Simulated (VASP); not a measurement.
These are PBE GGA, VASP's PBE PAW potentials (set 64) (plane waves; VASP 6.6.1) values and carry that method's errors.

The input files of a VASP run:

### POSCAR
```
CdF2(110) slab
1
    3.8811511408    -0.0000000000    -0.0000000000
   -0.0000000000     5.4887759338     0.0000000000
    0.0000000000     0.0000000000    26.9183390474
F Cd
12 6
Direct
  0.0000000000   0.2500000000   0.3197720000
  0.0000000000   0.7500000000   0.3197720000
  0.5000000000   0.2500000000   0.3918630000
  0.0000000000   0.2500000000   0.4639540000
  0.0000000000   0.7500000000   0.4639540000
  0.5000000000   0.7500000000   0.3918630000
  0.5000000000   0.2500000000   0.5360460000
  0.0000000000   0.2500000000   0.6081370000
  0.0000000000   0.7500000000   0.6081370000
  0.5000000000   0.7500000000   0.5360460000
  0.5000000000   0.2500000000   0.6802280000
  0.5000000000   0.7500000000   0.6802280000
  0.5000000000   0.5000000000   0.3197720000
  0.0000000000   0.0000000000   0.3918630000
  0.5000000000   0.5000000000   0.4639540000
  0.0000000000   0.0000000000   0.5360460000
  0.5000000000   0.5000000000   0.6081370000
  0.0000000000   0.0000000000   0.6802280000
```

File KPOINTS:
```
kpoints
0
gamma
 5 4 1
0 0 0
```

**INCAR**
```
SYSTEM = CdF2(110) slab
PREC = Normal
ENCUT = 450
EDIFF = 1E-5
NELM = 100
ALGO = Normal
LREAL = Auto
LASPH = .TRUE.
ISMEAR = 0
SIGMA = 0.05
GGA = PE
LMAXMIX = 4
LWAVE = .TRUE.
LCHARG = .FALSE.
NELMIN = 4
LDIPOL = .TRUE.
IDIPOL = 3
DIPOL = 0.5 0.5 0.5
IBRION = 2
ISIF = 2
NSW = 50
EDIFFG = -0.03
```

POTCAR, in this order: F Cd (PBE.64 set). Program: vasp_std.

Output of the run:

### OSZICAR
```
...
DAV:   5    -0.640263651445E+02    0.99217E-03   -0.33962E-03  1812   0.396E-01    0.682E-02
DAV:   6    -0.640264381602E+02   -0.73016E-04   -0.10729E-03  1780   0.195E-01    0.705E-02
DAV:   7    -0.640265395652E+02   -0.10141E-03   -0.91430E-05  1772   0.834E-02    0.437E-02
DAV:   8    -0.640268961643E+02   -0.35660E-03   -0.16185E-04  1698   0.129E-01    0.320E-02
DAV:   9    -0.640269939288E+02   -0.97764E-04   -0.87928E-05  1780   0.468E-02    0.150E-02
DAV:  10    -0.640271189072E+02   -0.12498E-03   -0.16416E-05  1272   0.275E-02    0.142E-02
DAV:  11    -0.640272297193E+02   -0.11081E-03   -0.15438E-05  1317   0.172E-02    0.658E-03
DAV:  12    -0.640273380406E+02   -0.10832E-03   -0.15530E-05  1288   0.266E-02    0.710E-03
DAV:  13    -0.640273828991E+02   -0.44859E-04   -0.67916E-06  1192   0.102E-02    0.288E-03
DAV:  14    -0.640274035595E+02   -0.20660E-04   -0.18981E-06  1121   0.562E-03    0.216E-03
DAV:  15    -0.640274138433E+02   -0.10284E-04   -0.86431E-07  1121   0.420E-03    0.127E-03
DAV:  16    -0.640274162281E+02   -0.23848E-05   -0.45859E-07  1142   0.269E-03
   2 F= -.64027416E+02 E0= -.64027416E+02  d E =-.174646E+00
       N       E                     dE             d eps       ncg     rms          rms(c)
DAV:   1    -0.640222795111E+02    0.51343E-02   -0.80067E+01  1674   0.310E+01    0.134E+00
DAV:   2    -0.641027622911E+02   -0.80483E-01   -0.95069E-01  1815   0.354E+00    0.656E-01
DAV:   3    -0.640970296437E+02    0.57326E-02   -0.12484E-02  1868   0.761E-01    0.419E-01
DAV:   4    -0.640930620899E+02    0.39676E-02   -0.43667E-03  2071   0.684E-01    0.135E-01
DAV:   5    -0.640924415971E+02    0.62049E-03   -0.37180E-03  1831   0.391E-01    0.649E-02
DAV:   6    -0.640925390103E+02   -0.97413E-04   -0.89186E-04  1772   0.152E-01    0.763E-02
DAV:   7    -0.640925623449E+02   -0.23335E-04   -0.48148E-05  1703   0.811E-02    0.481E-02
DAV:   8    -0.640929451507E+02   -0.38281E-03   -0.22120E-04  1735   0.186E-01    0.477E-02
DAV:   9    -0.640929885065E+02   -0.43356E-04   -0.10256E-04  1812   0.552E-02    0.185E-02
DAV:  10    -0.640931095287E+02   -0.12102E-03   -0.20775E-05  1304   0.239E-02    0.120E-02
DAV:  11    -0.640932445785E+02   -0.13505E-03   -0.22827E-05  1315   0.189E-02    0.710E-03
DAV:  12    -0.640933123997E+02   -0.67821E-04   -0.77319E-06  1243   0.230E-02    0.608E-03
DAV:  13    -0.640933515697E+02   -0.39170E-04   -0.53242E-06  1129   0.828E-03    0.283E-03
DAV:  14    -0.640933730020E+02   -0.21432E-04   -0.19085E-06  1166   0.560E-03    0.234E-03
DAV:  15    -0.640933907249E+02   -0.17723E-04   -0.13311E-06  1113   0.609E-03    0.423E-03
DAV:  16    -0.640933955823E+02   -0.48574E-05   -0.82832E-07  1169   0.525E-03
   3 F= -.64093396E+02 E0= -.64093396E+02  d E =-.240625E+00
       N       E                     dE             d eps       ncg     rms          rms(c)
DAV:   1    -0.640921716983E+02    0.12190E-02   -0.58035E+00  1674   0.842E+00    0.341E-01
DAV:   2    -0.640973408429E+02   -0.51691E-02   -0.62149E-02  1814   0.906E-01    0.179E-01
DAV:   3    -0.640969498936E+02    0.39095E-03   -0.67593E-04  1839   0.186E-01    0.110E-01
DAV:   4    -0.640965863541E+02    0.36354E-03   -0.39498E-04  1834   0.216E-01    0.250E-02
DAV:   5    -0.640965861552E+02    0.19896E-06   -0.39145E-04  1759   0.964E-02    0.321E-02
DAV:   6    -0.640965819818E+02    0.41734E-05   -0.12845E-05  1212   0.306E-02
   4 F= -.64096582E+02 E0= -.64096582E+02  d E =-.243811E+00
       N       E                     dE             d eps       ncg     rms          rms(c)
DAV:   1    -0.641074280879E+02   -0.10842E-01   -0.37020E+01  1674   0.230E+01    0.799E-01
DAV:   2    -0.641440391657E+02   -0.36611E-01   -0.43903E-01  1815   0.263E+00    0.315E-01
DAV:   3    -0.641420301941E+02    0.20090E-02   -0.53195E-03  1884   0.470E-01    0.209E-01
DAV:   4    -0.641405027297E+02    0.15275E-02   -0.12017E-03  1980   0.412E-01    0.107E-01
DAV:   5    -0.641397391068E+02    0.76362E-03   -0.15144E-03  1972   0.465E-01    0.495E-02
DAV:   6    -0.641398028088E+02   -0.63702E-04   -0.16614E-03  1823   0.223E-01    0.584E-02
DAV:   7    -0.641398042336E+02   -0.14248E-05   -0.11019E-04  1810   0.463E-02    0.563E-02
DAV:   8    -0.641397886050E+02    0.15629E-04   -0.24569E-05  1437   0.367E-02    0.394E-02
DAV:   9    -0.641397809446E+02    0.76604E-05   -0.92243E-05  1743   0.131E-01
   5 F= -.64139781E+02 E0= -.64139781E+02  d E =-.431990E-01
       N       E                     dE             d eps       ncg     rms          rms(c)
DAV:   1    -0.641356970625E+02    0.40915E-02   -0.18048E+01  1674   0.160E+01    0.550E-01
DAV:   2    -0.641533809523E+02   -0.17684E-01   -0.21309E-01  1807   0.181E+00    0.211E-01
DAV:   3    -0.641524018818E+02    0.97907E-03   -0.25048E-03  1876   0.324E-01    0.146E-01
DAV:   4    -0.641515765474E+02    0.82533E-03   -0.67565E-04  1879   0.305E-01    0.666E-02
DAV:   5    -0.641512651388E+02    0.31141E-03   -0.85915E-04  1988   0.292E-01    0.318E-02
DAV:   6    -0.641512896662E+02   -0.24527E-04   -0.68808E-04  1810   0.140E-01    0.407E-02
DAV:   7    -0.641512866549E+02    0.30113E-05   -0.29514E-05  1592   0.246E-02
   6 F= -.64151287E+02 E0= -.64151287E+02  d E =-.547047E-01
       N       E                     dE             d eps       ncg     rms          rms(c)
DAV:   1    -0.641508210075E+02    0.46866E-03   -0.12265E+00  1679   0.413E+00    0.150E-01
DAV:   2    -0.641519320403E+02   -0.11110E-02   -0.14177E-02  1828   0.475E-01    0.530E-02
DAV:   3    -0.641518312346E+02    0.10081E-03   -0.20418E-04  1860   0.105E-01    0.385E-02
DAV:   4    -0.641517326093E+02    0.98625E-04   -0.62501E-05  1700   0.135E-01    0.148E-02
DAV:   5    -0.641517045993E+02    0.28010E-04   -0.11739E-04  1836   0.108E-01    0.126E-02
DAV:   6    -0.641517119981E+02   -0.73988E-05   -0.74814E-05  1765   0.441E-02
   7 F= -.64151712E+02 E0= -.64151712E+02  d E =-.551300E-01
       N       E                     dE             d eps       ncg     rms          rms(c)
DAV:   1    -0.641536835198E+02   -0.19789E-02   -0.11828E+01  1674   0.121E+01    0.474E-01
DAV:   2    -0.641619460263E+02   -0.82625E-02   -0.10430E-01  1788   0.125E+00    0.165E-01
DAV:   3    -0.641616644055E+02    0.28162E-03   -0.11346E-03  1876   0.197E-01    0.112E-01
DAV:   4    -0.641614414405E+02    0.22296E-03   -0.26004E-04  1820   0.181E-01    0.362E-02
DAV:   5    -0.641614216561E+02    0.19784E-04   -0.32385E-04  1807   0.114E-01    0.198E-02
DAV:   6    -0.641614245000E+02   -0.28439E-05   -0.64110E-05  1780   0.383E-02
   8 F= -.64161425E+02 E0= -.64161425E+02  d E =-.971250E-02
       N       E                     dE             d eps       ncg     rms          rms(c)
DAV:   1    -0.641578906356E+02    0.35310E-02   -0.93557E+00  1674   0.107E+01    0.424E-01
DAV:   2    -0.641643508747E+02   -0.64602E-02   -0.82363E-02  1823   0.112E+00    0.146E-01
DAV:   3    -0.641641122265E+02    0.23865E-03   -0.94407E-04  1887   0.187E-01    0.101E-01
DAV:   4    -0.641639105120E+02    0.20171E-03   -0.20129E-04  1755   0.184E-01    0.312E-02
DAV:   5    -0.641638946565E+02    0.15855E-04   -0.30315E-04  1815   0.113E-01    0.183E-02
DAV:   6    -0.641639007825E+02   -0.61260E-05   -0.69914E-05  1749   0.408E-02
   9 F= -.64163901E+02 E0= -.64163901E+02  d E =-.121888E-01
       N       E                     dE             d eps       ncg     rms          rms(c)
DAV:   1    -0.641628074045E+02    0.10873E-02   -0.15654E+00  1674   0.508E+00    0.177E-01
DAV:   2    -0.641651641753E+02   -0.23568E-02   -0.25599E-02  1755   0.619E-01    0.726E-02
DAV:   3    -0.641651245176E+02    0.39658E-04   -0.17707E-04  1813   0.678E-02    0.495E-02
DAV:   4    -0.641650999373E+02    0.24580E-04   -0.66520E-05  1579   0.718E-02    0.126E-02
DAV:   5    -0.641651095841E+02   -0.96468E-05   -0.52819E-05  1762   0.363E-02
  10 F= -.64165110E+02 E0= -.64165110E+02  d E =-.120880E-02
```

File OUTCAR:
```
------------------------ aborting loop because EDIFF is reached ----------------------------------------
  FORCE on cell =-STRESS in cart. coord.  units (eV):
  Direction    XX          YY          ZZ          XY          YZ          ZX
  --------------------------------------------------------------------------------------
  Total      -10.5101253     -2.6607134     -3.8287080      0.0000000      0.0000000      0.0000000
  in kB      -29.3652810     -7.4340308    -10.6974068      0.0000000      0.0000000      0.0000000
  external PRESSURE =     -15.8322395 kB  Pullay stress =       0.0000000 kB
  volume of cell :      573.44
      direct lattice vectors                 reciprocal lattice vectors
     3.881151141  0.000000000  0.000000000     0.257655516  0.000000000  0.000000000
     0.000000000  5.488775934  0.000000000     0.000000000  0.182189984  0.000000000
     0.000000000  0.000000000 26.918339047     0.000000000  0.000000000  0.037149395
 POSITION                                       TOTAL-FORCE (eV/Angst)
 -----------------------------------------------------------------------------------
      0.00000      1.44880      8.56271         0.000000     -0.003834      0.005398
      0.00000      4.03997      8.56271         0.000000      0.003834      0.005398
      1.94058      1.35037     10.57465         0.000000      0.022676      0.004789
      0.00000      1.37216     12.47034         0.000000      0.005888      0.001278
      0.00000      4.11661     12.47034         0.000000     -0.005888      0.001278
      1.94058      4.13841     10.57465         0.000000     -0.022676      0.004789
      1.94058      1.37223     14.44800         0.000000     -0.005888     -0.001278
      0.00000      1.39402     16.34369         0.000000     -0.022676     -0.004789
      0.00000      4.09475     16.34369         0.000000      0.022676     -0.004789
      1.94058      4.11655     14.44800         0.000000      0.005888     -0.001278
      1.94058      1.29559     18.35563        -0.000000      0.003834     -0.005398
      1.94058      4.19319     18.35563         0.000000     -0.003834     -0.005398
      1.94058      2.74439      8.75895         0.000000      0.000000      0.002374
      0.00000      5.48878     10.44366         0.000000      0.000000     -0.007079
      1.94058      2.74439     12.53655         0.000000      0.000000     -0.003940
      0.00000      5.48878     14.38179         0.000000      0.000000      0.003940
      1.94058      2.74439     16.47468         0.000000      0.000000      0.007079
      0.00000      5.48878     18.15939         0.000000      0.000000     -0.002374
 -----------------------------------------------------------------------------------
    total drift:                               -0.000000      0.000000      0.000000
  FREE ENERGIE OF THE ION-ELECTRON SYSTEM (eV)
  ---------------------------------------------------
  free  energy   TOTEN  =       -64.1651095841 eV

  energy  without entropy=      -64.1651095841  energy(sigma->0) =      -64.16510958

 reached required accuracy - stopping structural energy minimisation
```
(Selected blocks of OUTCAR.)

### CONTCAR
```
CdF2(110) slab
   1.00000000000000
     3.8811511408000001    0.0000000000000000    0.0000000000000000
     0.0000000000000000    5.4887759338000004    0.0000000000000000
     0.0000000000000000    0.0000000000000000   26.9183390473999999
  F               Cd
    12     6
Direct
     0.0000000000000000    0.2639573845614814    0.3180994291734833
     0.0000000000000000    0.7360426154385186    0.3180994291734833
     0.5000000000000000    0.2460231737166732    0.3928419592369335
     0.0000000000000000    0.2499940170604557    0.4632656046799940
     0.0000000000000000    0.7500059829395442    0.4632656046799940
     0.5000000000000000    0.7539768262833267    0.3928419592369335
     0.5000000000000000    0.2500059829395443    0.5367343953200059
     0.0000000000000000    0.2539768262833268    0.6071580407630666
     0.0000000000000000    0.7460231737166733    0.6071580407630666
     0.5000000000000000    0.7499940170604558    0.5367343953200059
     0.5000000000000000    0.2360426154385186    0.6819005708265168
     0.5000000000000000    0.7639573845614814    0.6819005708265168
     0.5000000000000000    0.5000000000000000    0.3253896040820448
     0.0000000000000000    1.0000000000000000    0.3879756876148824
     0.5000000000000000    0.5000000000000000    0.4657252217623530
     0.0000000000000000    1.0000000000000000    0.5342747782376470
     0.5000000000000000    0.5000000000000000    0.6120243123851176
     0.0000000000000000    1.0000000000000000    0.6746103959179551
```

At this cut-off the stress carries a Pulay error, which pulls relaxed volumes low.

The cell is a thin slab with vacuum, built from CdF2 (fluorite): (110) face.
